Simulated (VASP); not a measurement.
Method: PBE GGA, VASP's PBE PAW potentials (set 64) (plane waves; VASP).

The input files of a VASP run:

**INCAR**
```
SYSTEM=MoS2
GGA=PE
LCHARG=F
LASPH=T   # aspherical one-centre terms
SIGMA=0.01   # width (eV)
ENCUT=300   # plane-wave cut-off (eV)
ALGO=Normal   # blocked Davidson
PREC=Accurate
LMAXMIX=4   # l cut-off of mixed one-centre charges
ISMEAR=-1   # Fermi-Dirac
EDIFF=1E-6   # SCF stop (eV)
LWAVE=F
ISIF=2   # forces and stress, cell fixed
NELM=100
LREAL=F   # projection in real space or not
```

POSCAR:
```
MoS2
1
    1.5800000000    -2.7366400000     0.0000000000
    1.5800000000     2.7366400000     0.0000000000
    0.0000000000     0.0000000000    12.3000000000
Mo S
2 4
Direct
  0.3427760000   0.6900350000   0.2537040000
  0.6823180000   0.3480170000   0.7501690000
  0.3200320000   0.6685450000   0.8748780000
  0.6687790000   0.3172110000   0.3765590000
  0.6621710000   0.3316810000   0.1215580000
  0.3239240000   0.6445100000   0.6231320000
```

**KPOINTS**
```
Automatic mesh
0
Gamma
5 5 1
0 0 0
```

POTCAR, in this order: Mo_sv S (PBE.64 set). Program: vasp_std.

The run wrote:

**OSZICAR**
```
       N       E                     dE             d eps       ncg     rms          rms(c)
DAV:   1     0.316891646422E+03    0.31689E+03   -0.23043E+04   974   0.105E+03
DAV:   2    -0.301590418815E+02   -0.34705E+03   -0.33934E+03  1057   0.321E+02
DAV:   3    -0.458785733527E+02   -0.15720E+02   -0.15623E+02  1007   0.625E+01
DAV:   4    -0.462250853022E+02   -0.34651E+00   -0.34566E+00  1037   0.927E+00
DAV:   5    -0.462336639313E+02   -0.85786E-02   -0.85740E-02  1009   0.131E+00    0.347E+01
DAV:   6    -0.440708966619E+02    0.21628E+01   -0.22473E+01   885   0.251E+01    0.136E+01
DAV:   7    -0.436596812855E+02    0.41122E+00   -0.10175E+01   871   0.160E+01    0.844E+00
DAV:   8    -0.433124764813E+02    0.34720E+00   -0.15902E+00  1041   0.698E+00    0.296E+00
DAV:   9    -0.433254505589E+02   -0.12974E-01   -0.17534E-01  1083   0.195E+00    0.135E+00
DAV:  10    -0.433160124177E+02    0.94381E-02   -0.60291E-02   999   0.134E+00    0.342E-01
DAV:  11    -0.433162682953E+02   -0.25588E-03   -0.34355E-03  1181   0.307E-01    0.204E-01
DAV:  12    -0.433162404325E+02    0.27863E-04   -0.52285E-04  1044   0.117E-01    0.771E-02
DAV:  13    -0.433162271164E+02    0.13316E-04   -0.84874E-05   988   0.471E-02    0.424E-02
DAV:  14    -0.433162354266E+02   -0.83102E-05   -0.53835E-05  1050   0.369E-02    0.204E-02
DAV:  15    -0.433162374806E+02   -0.20540E-05   -0.19707E-06   796   0.802E-03    0.121E-02
DAV:  16    -0.433162383455E+02   -0.86486E-06   -0.13534E-06   698   0.659E-03
   1 F= -.43316238E+02 E0= -.43316238E+02  d E =-.584927E-14
```

OUTCAR:
```
------------------------ aborting loop because EDIFF is reached ----------------------------------------
  FORCE on cell =-STRESS in cart. coord.  units (eV):
  Direction    XX          YY          ZZ          XY          YZ          ZX
  --------------------------------------------------------------------------------------
  Total        2.7601389      1.7140572      3.3425295     -0.1326230     -0.1356750      0.2438281
  in kB       41.5749430     25.8182047     50.3472750     -1.9976506     -2.0436226      3.6726913
  external PRESSURE =      39.2468076 kB  Pullay stress =       0.0000000 kB
  volume of cell :      106.37
      direct lattice vectors                 reciprocal lattice vectors
     1.580000000 -2.736640000  0.000000000     0.316455696 -0.182705800  0.000000000
     1.580000000  2.736640000  0.000000000     0.316455696  0.182705800  0.000000000
     0.000000000  0.000000000 12.300000000     0.000000000  0.000000000  0.081300813
 POSITION                                       TOTAL-FORCE (eV/Angst)
 -----------------------------------------------------------------------------------
      1.63184      0.95032      3.12056        -1.408699     -1.230016     -1.830671
      1.62793     -0.91486      9.22708        -1.667952      0.160777     -0.411363
      1.56195      0.95375     10.76100         0.757331     -0.426864      0.608853
      1.55786     -0.96212      4.63168         0.888203      0.933140      0.994758
      1.57029     -0.90443      1.49516         0.516761      0.296623      0.825550
      1.53013      0.87733      7.66452         0.914356      0.266339     -0.187127
 -----------------------------------------------------------------------------------
    total drift:                                0.000196      0.000099      0.000200
  FREE ENERGIE OF THE ION-ELECTRON SYSTEM (eV)
  ---------------------------------------------------
  free  energy   TOTEN  =       -43.3162383455 eV

  energy  without entropy=      -43.3162383455  energy(sigma->0) =      -43.31623835
```
(Selected blocks of OUTCAR.)

At this cut-off the stress carries a Pulay error, which pulls relaxed volumes low.

The structure is a typed MoS2 crystal. The cell was not relaxed at this level, atoms are displaced from their ideal sites. The k-mesh is coarse (spacing up to 0.51 per Å, 2π included), so the numbers may not be converged in it.
